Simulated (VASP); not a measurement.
```yaml
crystal:
  lattice:
    - [1.54000, -2.66736, 0.00000]
    - [1.54000, 2.66736, 0.00000]
    - [0.00000, 0.00000, 5.05000]
  atoms:
    - { symbol: Si, position: [0.66667, 0.33333, 0.50000] }
    - { symbol: Si, position: [0.33333, 0.66667, 0.00000] }
    - { symbol: C, position: [0.66667, 0.33333, 0.87500] }
    - { symbol: C, position: [0.33333, 0.66667, 0.37500] }
```

These are G0W0 on PBE orbitals, VASP's PBE PAW potentials (set 64) (plane waves; VASP) values and carry that method's errors. Settings: PREC = Normal, 500 eV cut-off, 4×4×2 Γ-centred mesh, Gaussian smearing of 0.010 eV, potentials Si_GW C_GW_new.

The mesh is coarse and the basis finite, so the quasiparticle values are not converged.

NBANDS = 320, ENCUTGW = 200 eV, NOMEGA = 64. The PBE levels (eV) that the step starts from are:

```csv
state,KS energy,filling
"k1 (0.00, 0.00, 0.00), band 5",7.40,2
"k1 (0.00, 0.00, 0.00), band 6",8.59,2
"k1 (0.00, 0.00, 0.00), band 7",8.73,2
"k1 (0.00, 0.00, 0.00), band 8",8.73,2
"k1 (0.00, 0.00, 0.00), band 9",13.46,0
"k1 (0.00, 0.00, 0.00), band 10",14.91,0
"k1 (0.00, 0.00, 0.00), band 11",15.33,0
"k1 (0.00, 0.00, 0.00), band 12",15.33,0
"k2 (0.25, 0.00, 0.00), band 5",5.77,2
"k2 (0.25, 0.00, 0.00), band 6",6.19,2
"k2 (0.25, 0.00, 0.00), band 7",7.68,2
"k2 (0.25, 0.00, 0.00), band 8",8.13,2
"k2 (0.25, 0.00, 0.00), band 9",12.72,0
"k2 (0.25, 0.00, 0.00), band 10",14.53,0
"k2 (0.25, 0.00, 0.00), band 11",15.94,0
"k2 (0.25, 0.00, 0.00), band 12",16.30,0
"k4 (0.25, 0.25, 0.00), band 5",3.29,2
"k4 (0.25, 0.25, 0.00), band 6",3.99,2
"k4 (0.25, 0.25, 0.00), band 7",5.80,2
"k4 (0.25, 0.25, 0.00), band 8",6.03,2
"k4 (0.25, 0.25, 0.00), band 9",11.83,0
"k4 (0.25, 0.25, 0.00), band 10",15.53,0
"k4 (0.25, 0.25, 0.00), band 11",16.46,0
"k4 (0.25, 0.25, 0.00), band 12",16.76,0
```

Problem. Give the quasiparticle energies and renormalisation factors Z.

Solution. 
```json
[
 {"state": "k1 (0.00, 0.00, 0.00), band 5", "QP energy (eV)": "6.55", "Z": "0.78"},
 {"state": "k1 (0.00, 0.00, 0.00), band 6", "QP energy (eV)": "7.86", "Z": "0.78"},
 {"state": "k1 (0.00, 0.00, 0.00), band 7", "QP energy (eV)": "7.99", "Z": "0.79"},
 {"state": "k1 (0.00, 0.00, 0.00), band 8", "QP energy (eV)": "7.99", "Z": "0.79"},
 {"state": "k1 (0.00, 0.00, 0.00), band 9", "QP energy (eV)": "13.84", "Z": "0.79"},
 {"state": "k1 (0.00, 0.00, 0.00), band 10", "QP energy (eV)": "15.26", "Z": "0.78"},
 {"state": "k1 (0.00, 0.00, 0.00), band 11", "QP energy (eV)": "15.74", "Z": "0.79"},
 {"state": "k1 (0.00, 0.00, 0.00), band 12", "QP energy (eV)": "15.74", "Z": "0.79"},
 {"state": "k2 (0.25, 0.00, 0.00), band 5", "QP energy (eV)": "4.85", "Z": "0.77"},
 {"state": "k2 (0.25, 0.00, 0.00), band 6", "QP energy (eV)": "5.28", "Z": "0.77"},
 {"state": "k2 (0.25, 0.00, 0.00), band 7", "QP energy (eV)": "6.89", "Z": "0.78"},
 {"state": "k2 (0.25, 0.00, 0.00), band 8", "QP energy (eV)": "7.33", "Z": "0.78"},
 {"state": "k2 (0.25, 0.00, 0.00), band 9", "QP energy (eV)": "13.00", "Z": "0.80"},
 {"state": "k2 (0.25, 0.00, 0.00), band 10", "QP energy (eV)": "14.86", "Z": "0.79"},
 {"state": "k2 (0.25, 0.00, 0.00), band 11", "QP energy (eV)": "16.41", "Z": "0.78"},
 {"state": "k2 (0.25, 0.00, 0.00), band 12", "QP energy (eV)": "16.74", "Z": "0.79"},
 {"state": "k4 (0.25, 0.25, 0.00), band 5", "QP energy (eV)": "2.33", "Z": "0.75"},
 {"state": "k4 (0.25, 0.25, 0.00), band 6", "QP energy (eV)": "3.03", "Z": "0.75"},
 {"state": "k4 (0.25, 0.25, 0.00), band 7", "QP energy (eV)": "4.88", "Z": "0.77"},
 {"state": "k4 (0.25, 0.25, 0.00), band 8", "QP energy (eV)": "5.15", "Z": "0.77"},
 {"state": "k4 (0.25, 0.25, 0.00), band 9", "QP energy (eV)": "12.01", "Z": "0.81"},
 {"state": "k4 (0.25, 0.25, 0.00), band 10", "QP energy (eV)": "15.87", "Z": "0.79"},
 {"state": "k4 (0.25, 0.25, 0.00), band 11", "QP energy (eV)": "16.93", "Z": "0.78"},
 {"state": "k4 (0.25, 0.25, 0.00), band 12", "QP energy (eV)": "17.25", "Z": "0.78"}
]
```
On the mesh the smallest gap, from Γ to M (0.50, 0.00, 0.00; not listed above), opens from 2.73 to 3.69 eV. The mesh leaves out K, where 2H-SiC has its conduction band minimum, so both values are larger than the true indirect gap at their level.

The compound is SiC in the wurtzite structure, the rare 2H polytype. The cell was not relaxed at this level. The k-mesh is coarse (spacing up to 0.62 per Å, 2π included), so the numbers may not be converged in it.
